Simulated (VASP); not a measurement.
These are PBE GGA, VASP's PBE PAW potentials (set 64) (plane waves; VASP) values and carry that method's errors.

VASP ran on this input.

### INCAR
```
SYSTEM = CaB6
PREC = Accurate
ENCUT = 400
EDIFF = 1E-6
NELM = 100
ALGO = Normal
LREAL = .FALSE.
LASPH = .TRUE.
ISMEAR = -1
SIGMA = 0.1
GGA = PE
LWAVE = .FALSE.
LCHARG = .FALSE.
ISIF = 2
```

POSCAR:
```
CaB6
1
    4.1384400000     0.0000000000     0.0000000000
    0.0000000000     4.1384400000     0.0000000000
    0.0000000000     0.0000000000     4.1384400000
Ca B
1 6
Direct
  0.0065670000  -0.0031860000  -0.0040620000
  0.2020580000   0.4902510000   0.4991500000
  0.8008160000   0.5040330000   0.4983740000
  0.5020410000   0.2047790000   0.4958730000
  0.4971890000   0.7974190000   0.5083870000
  0.4952660000   0.4987110000   0.1985900000
  0.4960630000   0.5079920000   0.8036880000
```

KPOINTS:
```
Automatic mesh
0
Gamma
6 6 6
0 0 0
```

POTCAR, in this order: Ca_sv B (PBE.64 set). Program: vasp_std.

What VASP printed:

OSZICAR:
```
       N       E                     dE             d eps       ncg     rms          rms(c)
DAV:   1     0.133555064631E+03    0.13356E+03   -0.11730E+04  4032   0.120E+03
DAV:   2    -0.445342801865E+02   -0.17809E+03   -0.17384E+03  5422   0.296E+02
DAV:   3    -0.499342740709E+02   -0.54000E+01   -0.53883E+01  6116   0.534E+01
DAV:   4    -0.500844532211E+02   -0.15018E+00   -0.15001E+00  6294   0.683E+00
DAV:   5    -0.500868698247E+02   -0.24166E-02   -0.24157E-02  5804   0.748E-01    0.101E+01
DAV:   6    -0.457441127807E+02    0.43428E+01   -0.72628E+00  5286   0.145E+01    0.523E+00
DAV:   7    -0.449477592833E+02    0.79635E+00   -0.49305E+00  5410   0.105E+01    0.149E+00
DAV:   8    -0.449641957144E+02   -0.16436E-01   -0.76911E-01  5938   0.537E+00    0.740E-01
DAV:   9    -0.449435577422E+02    0.20638E-01   -0.94095E-02  5556   0.166E+00    0.173E-01
DAV:  10    -0.449443451585E+02   -0.78742E-03   -0.16495E-02  6900   0.646E-01    0.115E-01
DAV:  11    -0.449443260826E+02    0.19076E-04   -0.13995E-03  5660   0.250E-01    0.446E-02
DAV:  12    -0.449443398830E+02   -0.13800E-04   -0.11685E-04  5106   0.768E-02    0.171E-02
DAV:  13    -0.449443423000E+02   -0.24170E-05   -0.45663E-05  5784   0.415E-02    0.566E-03
DAV:  14    -0.449443420210E+02    0.27903E-06   -0.28966E-06  4738   0.120E-02
   1 F= -.44944342E+02 E0= -.44939503E+02  d E =-.967712E-02
```

### OUTCAR
```
------------------------ aborting loop because EDIFF is reached ----------------------------------------
  FORCE on cell =-STRESS in cart. coord.  units (eV):
  Direction    XX          YY          ZZ          XY          YZ          ZX
  --------------------------------------------------------------------------------------
  Total        0.4451688      0.6705822      0.3333282     -0.4516950     -1.0018048     -0.0153303
  in kB       10.0629497     15.1583746      7.5348155    -10.2104726    -22.6455923     -0.3465394
  external PRESSURE =      10.9187133 kB  Pullay stress =       0.0000000 kB
  volume of cell :       70.88
      direct lattice vectors                 reciprocal lattice vectors
     4.138440000  0.000000000  0.000000000     0.241636945  0.000000000  0.000000000
     0.000000000  4.138440000  0.000000000     0.000000000  0.241636945  0.000000000
     0.000000000  0.000000000  4.138440000     0.000000000  0.000000000  0.241636945
 POSITION                                       TOTAL-FORCE (eV/Angst)
 -----------------------------------------------------------------------------------
      0.02718      4.12525      4.12163        -0.062928      0.024907      0.027924
      0.83620      2.02887      2.06570        -0.133617      0.644191      0.061501
      3.31413      2.08591      2.06249        -0.507770     -0.343497      0.085599
      2.07767      0.84747      2.05214         0.082189     -0.546754      0.536517
      2.05759      3.30007      2.10393         0.154031      0.399383     -0.642395
      2.04963      2.06389      0.82185         0.263167      0.386941      0.861520
      2.05293      2.10229      3.32601         0.204928     -0.565170     -0.930666
 -----------------------------------------------------------------------------------
    total drift:                               -0.000027      0.000055      0.000004
  FREE ENERGIE OF THE ION-ELECTRON SYSTEM (eV)
  ---------------------------------------------------
  free  energy   TOTEN  =       -44.9443420210 eV

  energy  without entropy=      -44.9346648999  energy(sigma->0) =      -44.93950346
```
(Selected blocks of OUTCAR.)

At this cut-off the stress carries a Pulay error, which pulls relaxed volumes low.

The structure comes from a computed database's CaB6 entry; how it stands against other phases isn't given here. The cell was not relaxed at this level, atoms are displaced from their ideal sites.
